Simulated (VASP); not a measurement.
OSZICAR of a VASP run on Cu (fcc):

**OSZICAR**
```
       N       E                     dE             d eps       ncg     rms          rms(c)
DAV:   1     0.304752358966E+02    0.30475E+02   -0.48967E+03 11611   0.170E+03
DAV:   2    -0.428734618807E+01   -0.34763E+02   -0.32936E+02 11205   0.180E+02
DAV:   3    -0.462486622037E+01   -0.33752E+00   -0.33667E+00 12973   0.257E+01
DAV:   4    -0.462701019884E+01   -0.21440E-02   -0.21437E-02 13161   0.181E+00
DAV:   5    -0.462703512842E+01   -0.24930E-04   -0.24931E-04 12801   0.158E-01    0.771E+00
DAV:   6    -0.406409290870E+01    0.56294E+00   -0.16272E+01 11770   0.941E+01    0.370E+00
DAV:   7    -0.372587417283E+01    0.33822E+00   -0.24646E+00 11899   0.363E+01    0.614E-01
DAV:   8    -0.371376309721E+01    0.12111E-01   -0.46213E-03 12045   0.104E+00    0.287E-01
DAV:   9    -0.371231466043E+01    0.14484E-02   -0.10042E-02 12364   0.215E+00    0.316E-02
DAV:  10    -0.371231544750E+01   -0.78707E-06   -0.47569E-05 16507   0.142E-01    0.843E-03
DAV:  11    -0.371231408142E+01    0.13661E-05   -0.11713E-06  7773   0.240E-02    0.360E-04
DAV:  12    -0.371231410783E+01   -0.26413E-07   -0.51593E-08  6102   0.299E-03
   1 F= -.37123141E+01 E0= -.37122804E+01  d E =-.101074E-03
```

Q: Which electronic solver shows in the log?

A: It is blocked Davidson (ALGO = Normal, or the opening steps of other solvers). The INCAR had ALGO = Normal.

Q: Can the final energy be trusted as converged?

A: Self-consistency was reached. It stopped with EDIFF = 1E-6, NELM = 100 (PBE GGA, plane waves, VASP's PBE PAW potentials (set 64)).

The compound is Cu in the fcc structure. The cell was not relaxed at this level and is slightly strained, from cubic to face-centred orthorhombic. The run is one of a series of settings (PREC = Normal against the base run), some of them coarse on purpose.
